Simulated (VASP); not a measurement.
Relaxed, unreconstructed slabs of MgSe (rock salt). Computed with r2SCAN meta-GGA, VASP's PBE PAW potentials (set 64) (plane waves; VASP).

Slab and bulk use different k-meshes, so the surface energy is good to a few per cent at best.

### Question
Order the faces (110) [12 atoms], (100) [8 atoms] by surface energy, lowest first.

### Answer
(100) [8 atoms] (0.40 J/m²), (110) [12 atoms] (0.81 J/m²)

Runs of the series that failed, ran out of time, didn't relax or are held back are left out, and each face is given by its thickest slab.

The cell is a thin slab with vacuum, built from MgSe (rock salt).
